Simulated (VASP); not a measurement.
Computed with PBE GGA, VASP's PBE PAW potentials (set 64) (plane waves; VASP).

Input for VASP

### INCAR
```
# general
SYSTEM=MgO
PREC  =Accurate
ENCUT =520   # plane-wave cut-off (eV)
LREAL =.FALSE.   # projection in real space or not
LASPH =.TRUE.

# electronic loop
EDIFF =1E-8
NELM  =100
ALGO  =Normal   # blocked Davidson

# smearing
ISMEAR=0   # Gaussian
SIGMA =0.05

# functional
GGA   =PE   # PBE

# ions
IBRION=1   # quasi-Newton
NSW   =30   # most ionic steps
ISIF  =2   # forces and stress, cell fixed
EDIFFG=-0.001

# output
LWAVE =.FALSE.
LCHARG=.FALSE.
```

**KPOINTS**
```
Automatic
0
G
  10 10 10
0 0 0
```

### POSCAR
```
MgO
1
    0.0000000000     2.1513895196     2.1513895196
    2.1513895196     0.0000000000     2.1513895196
    2.1513895196     2.1513895196     0.0000000000
Mg O
1 1
Direct
  0.0000000000   0.0000000000   0.0000000000
  0.5000000000   0.5000000000   0.5000000000
```

POTCAR, in this order: Mg O (PBE.64 set). Program: vasp_std.

The resulting files:

**OSZICAR**
```
       N       E                     dE             d eps       ncg     rms          rms(c)
DAV:   1     0.137994153995E+02    0.13799E+02   -0.48552E+03   888   0.886E+02
DAV:   2    -0.130759170269E+02   -0.26875E+02   -0.25840E+02   912   0.139E+02
DAV:   3    -0.134549339504E+02   -0.37902E+00   -0.37902E+00   880   0.192E+01
DAV:   4    -0.134555739052E+02   -0.63995E-03   -0.63995E-03  1032   0.800E-01
DAV:   5    -0.134555745670E+02   -0.66184E-06   -0.66184E-06   968   0.171E-02    0.717E+00
DAV:   6    -0.119242478458E+02    0.15313E+01   -0.10629E+01   752   0.225E+01    0.239E+00
DAV:   7    -0.119055228775E+02    0.18725E-01   -0.70570E-02   816   0.293E+00    0.133E+00
DAV:   8    -0.118991244321E+02    0.63984E-02   -0.28637E-02   752   0.252E+00    0.175E-01
DAV:   9    -0.118989814096E+02    0.14302E-03   -0.46424E-04  1064   0.198E-01    0.800E-02
DAV:  10    -0.118990967106E+02   -0.11530E-03   -0.15176E-04   768   0.130E-01    0.545E-03
DAV:  11    -0.118990968790E+02   -0.16835E-06   -0.17522E-06  1080   0.107E-02    0.348E-03
DAV:  12    -0.118990968098E+02    0.69200E-07   -0.55554E-07   800   0.674E-03    0.371E-04
DAV:  13    -0.118990967859E+02    0.23888E-07   -0.57520E-09   680   0.927E-04    0.101E-04
DAV:  14    -0.118990967789E+02    0.70118E-08   -0.29807E-10   448   0.241E-04
   1 F= -.11899097E+02 E0= -.11899097E+02  d E =-.118991E+02
```

OUTCAR:
```
------------------------ aborting loop because EDIFF is reached ----------------------------------------
  FORCE on cell =-STRESS in cart. coord.  units (eV):
  Direction    XX          YY          ZZ          XY          YZ          ZX
  --------------------------------------------------------------------------------------
  Total       -0.6844622     -0.6844622     -0.6844622      0.0000000      0.0000000      0.0000000
  in kB      -55.0646512    -55.0646512    -55.0646512      0.0000000      0.0000000      0.0000000
  external PRESSURE =     -55.0646512 kB  Pullay stress =       0.0000000 kB
  volume of cell :       19.92
      direct lattice vectors                 reciprocal lattice vectors
     0.000000000  2.151389520  2.151389520    -0.232407937  0.232407937  0.232407937
     2.151389520  0.000000000  2.151389520     0.232407937 -0.232407937  0.232407937
     2.151389520  2.151389520  0.000000000     0.232407937  0.232407937 -0.232407937
  FREE ENERGIE OF THE ION-ELECTRON SYSTEM (eV)
  ---------------------------------------------------
  free  energy   TOTEN  =       -11.8990967789 eV

  energy  without entropy=      -11.8990967789  energy(sigma->0) =      -11.89909678

 reached required accuracy - stopping structural energy minimisation
```
(Selected blocks of OUTCAR.)

The compound is MgO in the rock salt structure. This cell is one point of a volume scan, at 1.04 of the reference volume. The start is the result of an earlier pass.
